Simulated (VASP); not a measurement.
Collinear spin orders of Li$_{2}$NiO$_{2}$ (space group P-3m1), each at the geometry relaxed in the ferromagnetic state (one order's cell is shown).

Given:

```
CELL_PARAMETERS angstrom
      3.10471     0.00000     0.00000
     -1.55236     2.68876     0.00000
      0.00000     0.00000     5.08050
ATOMIC_POSITIONS crystal
  Li 0.33333 0.66667 0.85674
  Li 0.66667 0.33333 0.14326
  Ni 0.00000 0.00000 0.50000
  O  0.66667 0.33333 0.73275
  O  0.33333 0.66667 0.26725
```

The numbers are results of PBE GGA + U (Dudarev), VASP's PBE PAW potentials (set 64) (plane waves; VASP), not measurements. Settings: 520 eV cut-off, 8×8×6 Γ-centred mesh, Gaussian smearing of 0.050 eV, potentials Li_sv Ni O, U − J: Ni 6.20 eV.

The cells have different k-meshes, which leaves a few meV/atom of noise. The run has a spin-polarised start.

```csv
order,energy over the lowest (meV/atom),largest site moment (μB)
moments alternating along a1 (doubled cell),1.1,1.78
moments alternating along a3 (doubled cell),0.0,1.77
ferromagnetic,0.1,1.77
```

The lowest orders lie within the noise of the differing meshes.

The structure comes from a computed database's Li2NiO2 entry (P-3m1); how it stands against other phases isn't given here. It was relaxed first.
